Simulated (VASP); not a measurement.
# CsLiBr2 (CuAu-ordered zincblende type (invented)) (Pmm2) in VASP: relaxation of the atoms with PBE

Aim: the relaxation of the atoms of CsLiBr2 (CuAu-ordered zincblende type (invented)) with PBE.

All numbers are computed with VASP 6.6.1; they aren't measurements. Logs are shortened: lines on timing, memory, paths and dates and some standing lists are left out, and cuts for length are marked.

## Step 1: The cell of the first run

The structure is orthorhombic, space group Pmm2 (No. 25). Conventional cell: a = 4.802 Å, b = 4.826 Å, c = 7.307 Å, α = 90.00°, β = 90.00°, γ = 90.00°. Within 3.5 Å of Li (site symmetry mm2) lie 4 Br at 2.67 to 2.68 Å. Within 4.6 Å of Cs (site symmetry mm2) lie 4 Br at 3.46 to 3.47 Å. Br (site symmetry mm2) has 2 Li at 2.67 Å and 2 Cs at 3.47 Å within 3.5 Å. Within 3.5 Å of Br (site symmetry mm2) lie 2 Li at 2.68 Å and 2 Cs at 3.46 Å.

## Step 2: Relaxation of the atoms, PBE (strain xx of +0.005)

The input, INCAR:

```
PREC = Accurate
ENCUT = 520
EDIFF = 1E-7
ISMEAR = 0
SIGMA = 0.01
LREAL = F
LASPH = T
NELM = 60
ALGO = Normal
ISIF = 2
LWAVE = F
LCHARG = F
GGA = PE
IBRION = 2
NSW = 50
EDIFFG = -0.002
```

The input, KPOINTS:

```
regular mesh
0
Gamma
  4 4 2
```

The input, POSCAR:

```
CsLiBr2
1.0
    4.8261638293      0.0000000000      0.0000000000
    0.0000000000      4.8021530640      0.0000000000
    0.0000000000      0.0000000000      7.3065154460
Li Cs Br
1 1 2
Direct
    0.0000000000      0.0000000000      0.0000000000
    0.5000000000      0.5000000000      0.5000000000
    0.0000000000      0.5000000000      0.1583774535
    0.5000000000      0.0000000000      0.8416225465
```

Potentials or basis: VASP PAW PBE potentials, release 64 (Li_sv, Cs_sv, Br).

The run is started by

```sh
$ cat potpaw_PBE.64/Li_sv/POTCAR potpaw_PBE.64/Cs_sv/POTCAR potpaw_PBE.64/Br/POTCAR > POTCAR
$ mpirun -np 1 vasp_std > vasp.out
```

OUTCAR:

```text
PREC = Accurate
   ENCUT = 520
   EDIFF = 1E-7
   ISMEAR = 0
   LREAL = F
   LASPH = T
   NELM = 60
   ISIF = 2
   GGA = PE
   IBRION = 2
   NSW = 50
   EDIFFG = -0.002

 ion  position               nearest neighbor table
   1  0.000  0.000  0.000-   3 2.67   3 2.67   4 2.68   4 2.68
   2  0.500  0.500  0.500-
   3  0.000  0.500  0.158-   1 2.67   1 2.67
   4  0.500  0.000  0.842-   1 2.68   1 2.68

  LATTYP: Found a simple orthorhombic cell.
 ALAT       =     4.8021530640
 B/A-ratio  =     1.0050000000
 C/A-ratio  =     1.5215082378

  Lattice vectors:

 A1 = (   0.0000000000,  -4.8021530640,   0.0000000000)
 A2 = (   4.8261638293,   0.0000000000,   0.0000000000)
 A3 = (   0.0000000000,   0.0000000000,   7.3065154460)

Analysis of symmetry for initial positions (statically):
=====================================================================
 Subroutine PRICEL returns:
 Original cell was already a primitive cell.

 Routine SETGRP: Setting up the symmetry group for a
 simple orthorhombic supercell.

 Subroutine GETGRP returns: Found  4 space group operations
 (whereof  4 operations were pure point group operations)
 out of a pool of  8 trial point group operations.

The static configuration has the point symmetry C_2v.

Analysis of symmetry for dynamics (positions and initial velocities):
=====================================================================
 Subroutine PRICEL returns:
 Original cell was already a primitive cell.

 Routine SETGRP: Setting up the symmetry group for a
 simple orthorhombic supercell.

 Subroutine GETGRP returns: Found  4 space group operations
 (whereof  4 operations were pure point group operations)
 out of a pool of  8 trial point group operations.

The dynamic configuration has the point symmetry C_2v.

 Subroutine INISYM returns: Found  4 space group operations
 (whereof  4 operations are pure point group operations),
 and found     1 'primitive' translations

----------------------------------------------------------------------------------------

                                     Primitive cell

  volume of cell :     169.3356

  direct lattice vectors                    reciprocal lattice vectors
     4.826163829  0.000000000  0.000000000     0.207203907  0.000000000  0.000000000
     0.000000000  4.802153064  0.000000000     0.000000000  0.208239926  0.000000000
     0.000000000  0.000000000  7.306515446     0.000000000  0.000000000  0.136864146

  length of vectors
     4.826163829  4.802153064  7.306515446     0.207203907  0.208239926  0.136864146

  position of ions in fractional coordinates (direct lattice)
     0.000000000  0.000000000  0.000000000
     0.500000000  0.500000000  0.500000000
     0.000000000  0.500000000  0.158377454
     0.500000000  0.000000000  0.841622546

  ion indices of the primitive-cell ions
   primitive index   ion index
                 1           1
                 2           2
                 3           3
                 4           4

----------------------------------------------------------------------------------------

 KPOINTS: regular mesh

Automatic generation of k-mesh.
 Grid dimensions read from file:
 generate k-points for:    4    4    2

 Generating k-lattice:

  Cartesian coordinates                     Fractional coordinates (reciprocal lattice)
     0.051800977  0.000000000  0.000000000     0.250000000  0.000000000  0.000000000
     0.000000000  0.052059982  0.000000000     0.000000000  0.250000000  0.000000000
     0.000000000  0.000000000  0.068432073     0.000000000  0.000000000  0.500000000

  Length of vectors
     0.051800977  0.052059982  0.068432073

  Shift w.r.t. Gamma in fractional coordinates (k-lattice)
     0.000000000  0.000000000  0.000000000

 Subroutine IBZKPT returns following result:
 ===========================================

 Found     18 irreducible k-points:

 Following reciprocal coordinates:
            Coordinates               Weight
  0.000000  0.000000  0.000000      1.000000
  0.250000  0.000000  0.000000      2.000000
  0.500000  0.000000  0.000000      1.000000
  0.000000  0.250000  0.000000      2.000000
  0.250000  0.250000  0.000000      4.000000
  0.500000  0.250000  0.000000      2.000000
[... 10 lines left out ...]
  0.250000  0.500000  0.500000      2.000000
  0.500000  0.500000  0.500000      1.000000
   k-points           NKPTS =     18   k-points in BZ     NKDIM =     18   number of bands    NBANDS=     17
   number of dos      NEDOS =    301   number of ions     NIONS =      4
   total plane-waves  NPLWV =  69984
   dimension x,y,z NGX =    36 NGY =   36 NGZ =   54
   dimension x,y,z NGXF=    72 NGYF=   72 NGZF=  108
   ions per type =               1   1   2
   NGX,Y,Z   is equivalent  to a cutoff of  12.40, 12.46, 12.29 a.u.
   NGXF,Y,Z  is equivalent  to a cutoff of  24.80, 24.93, 24.57 a.u.
 SYSTEM =  unknown system
   PREC   = accura    normal or accurate (medium, high low for compatibility)
   ISTART =      0    job   : 0-new  1-cont  2-samecut
   ICHARG =      2    charge: 1-file 2-atom 10-const
   ISPIN  =      1    spin polarized calculation?
   LNONCOLLINEAR =      F non collinear calculations
   LSORBIT =      F    spin-orbit coupling
   LASPH  =      T    aspherical Exc in radial PAW
   ENCUT  =  520.0 eV  38.22 Ry    6.18 a.u.   8.97  8.93 13.59*2*pi/ulx,y,z
   NELM   =     60;   NELMIN=  2; NELMDL= -5     # of ELM steps
   EDIFF  = 0.1E-06   stopping-criterion for ELM
   LREAL  =      F    real-space projection
   EDIFFG = -.2E-02   stopping-criterion for IOM
   NSW    =     50    number of steps for IOM
   IBRION =      2    ionic relax: 0-MD 1-quasi-New 2-CG
   NFREE  =      1    steps in history (QN), initial steepest desc. (CG)
   ISIF   =      2    stress and relaxation
   ISYM   =      2    0-nonsym 1-usesym 2-fastsym
   POTIM  = 0.5000    time-step for ionic-motion
   TEBEG  =    0.0;   TEEND  =   0.0 temperature during run
   PSTRESS=    0.0 pullay stress
   NELECT =      26.0000    total number of electrons
   NUPDOWN=      -1.0000    fix difference up-down
   EMIN   =  10.00;   EMAX   =-10.00  energy-range for DOS
   EFERMI =   0.00;   METHOD = LEGACY
   ISMEAR =     0;   SIGMA  =   0.01  broadening in eV -4-tet -1-fermi 0-gaus
   EFERMI_NEDOS =   21; number of points for ismear=-14 and -15
   IALGO  =     38    algorithm
   IMIX   =      4    mixing-type and parameters
     AMIX     =   0.40;   BMIX     =  1.00
     AMIX_MAG =   1.60;   BMIX_MAG =  1.00
  volume/ion in A,a.u.               =      42.33       285.68
  Fermi-wavevector in a.u.,A,eV,Ry     =   0.876630  1.656591 10.455815  0.768481
  Thomas-Fermi vector in A             =   1.996467
   LORBIT       =      0    0 simple, 1 ext, 2 COOP (PROOUT), +10 PAW based schemes
   GGA     = PE    functional components
   LHFCALC =     F    Hartree Fock is set to
   AEXX    =    0.0000 exact exchange contribution
   IVDW    =     0    specifies the selected vdW correction
   LEPSILON=     F    determine dielectric tensor
   LRPA    =     F    only Hartree local field effects (RPA)
 conjugate gradient relaxation of ions
 non-spin polarized calculation
 Gauss-broadening in eV      SIGMA  =   0.01
  energy-cutoff  :      520.00
  volume of cell :      169.34
 maximum number of plane-waves:      4632
 NGX is ok and might be reduce to    36
   NGX = 17   NGY = 17   NGZ = 27

--------------------------------------- Ionic step        1  -------------------------------------------

 number of electron      25.9999988 magnetization

 Free energy of the ion-electron system (eV)
  ---------------------------------------------------
  ext. energy  EPLUGINS =         0.00000000
  ---------------------------------------------------
  free energy    TOTEN  =       -12.31928471 eV

  energy without entropy =      -12.31928471  energy(sigma->0) =      -12.31928471

------------------------ aborting loop because EDIFF is reached ----------------------------------------

  FORCE on cell =-STRESS in cart. coord.  units (eV):
  Direction    XX          YY          ZZ          XY          YZ          ZX
  --------------------------------------------------------------------------------------
  -------------------------------------------------------------------------------------
  Total       -0.0623074      0.0113386     -0.0109564      0.0000000      0.0000000      0.0000000
  in kB       -0.5895247      0.1072808     -0.1036650      0.0000000      0.0000000      0.0000000
  external PRESSURE =      -0.1953029 kB  Pullay stress =       0.0000000 kB

 VOLUME and BASIS-vectors are now :
 -----------------------------------------------------------------------------
  energy-cutoff  :      520.00
  volume of cell :      169.34
      direct lattice vectors                 reciprocal lattice vectors
     4.826163829  0.000000000  0.000000000     0.207203907  0.000000000  0.000000000
     0.000000000  4.802153064  0.000000000     0.000000000  0.208239926  0.000000000
     0.000000000  0.000000000  7.306515446     0.000000000  0.000000000  0.136864146
[... 115 lines left out ...]
 POSITION                                       TOTAL-FORCE (eV/Angst)
 -----------------------------------------------------------------------------------
      0.00000      0.00000      7.30542         0.000000      0.000000     -0.000169
      2.41308      2.40108      3.64776         0.000000      0.000000      0.006138
      0.00000      2.40108      1.15680         0.000000      0.000000     -0.001383
      2.41308      0.00000      6.15631         0.000000      0.000000     -0.004585
 -----------------------------------------------------------------------------------
    total drift:                                0.000000      0.000000      0.000138

  FREE ENERGIE OF THE ION-ELECTRON SYSTEM (eV)
  ---------------------------------------------------
  free  energy   TOTEN  =       -12.3193334953 eV

  energy  without entropy=      -12.3193334953  energy(sigma->0) =      -12.31933350

--------------------------------------- Ionic step        5  -------------------------------------------

 number of electron      25.9999988 magnetization

 Free energy of the ion-electron system (eV)
  ---------------------------------------------------
  ext. energy  EPLUGINS =         0.00000000
  ---------------------------------------------------
  free energy    TOTEN  =       -12.31934318 eV

  energy without entropy =      -12.31934318  energy(sigma->0) =      -12.31934318

 E-fermi :  -1.3771     XC(G=0):  -6.5856

 val. band max:       -1.5283571742   @ k =   0.5000   0.5000   0.0000
 cond. band min:       1.9549929010   @ k =   0.0000   0.0000   0.0000
 fundamental gap:      3.4833500751
 Fermi energy:        -1.3771489072

 k-point     1 :       0.0000    0.0000    0.0000
  band No.  band energies     occupation
      1     -46.0609      2.00000
      2     -21.6376      2.00000
      3     -14.1666      2.00000
      4     -14.0193      2.00000
      5      -8.4569      2.00000
      6      -8.4524      2.00000
[... 9 lines left out ...]
     16       4.3148      0.00000
     17       5.6680      0.00000
[... 360 lines left out ...]
 POSITION                                       TOTAL-FORCE (eV/Angst)
 -----------------------------------------------------------------------------------
      0.00000      0.00000      7.30573         0.000000      0.000000     -0.000682
      2.41308      2.40108      3.64930         0.000000      0.000000      0.001208
      0.00000      2.40108      1.15690         0.000000      0.000000     -0.001024
      2.41308      0.00000      6.15436         0.000000      0.000000      0.000497
 -----------------------------------------------------------------------------------
    total drift:                                0.000000      0.000000      0.000364

  FREE ENERGIE OF THE ION-ELECTRON SYSTEM (eV)
  ---------------------------------------------------
  free  energy   TOTEN  =       -12.3193431809 eV

  energy  without entropy=      -12.3193431809  energy(sigma->0) =      -12.31934318

 reached required accuracy - stopping structural energy minimisation
```

It took 75 s on 1 thread of Intel Xeon Platinum 8488C (Sapphire Rapids), shared host; peak memory 0.28 GiB.

What came out:

| Property | Result |
| --- | --- |
| Free energy | -12.3193 eV |
| Energy gained by relaxing | 0.0 meV/atom |
| Ionic steps | 5 |
| Band gap on the k mesh | 3.48 eV (least direct gap 3.76 eV) |

Final structure:
```yaml
crystal:
  lattice:
    - [4.82616, 0.00000, 0.00000]
    - [0.00000, 4.80215, 0.00000]
    - [0.00000, 0.00000, 7.30652]
  atoms:
    - { symbol: Li, position: [0.00000, 0.00000, 0.99989] }
    - { symbol: Cs, position: [0.50000, 0.50000, 0.49946] }
    - { symbol: Br, position: [0.00000, 0.50000, 0.15834] }
    - { symbol: Br, position: [0.50000, 0.00000, 0.84231] }
```

Caveat: the k points lie up to 0.43 Å⁻¹ apart; the cell differs from its parent crystal (strain xx of +0.005); the cutoff is under 1.25 times the usual one of these potentials, so pressure, stress and relaxed cells hold a basis-set (Pulay) error; spin-orbit coupling is left out, which moves the levels of the heavy elements.
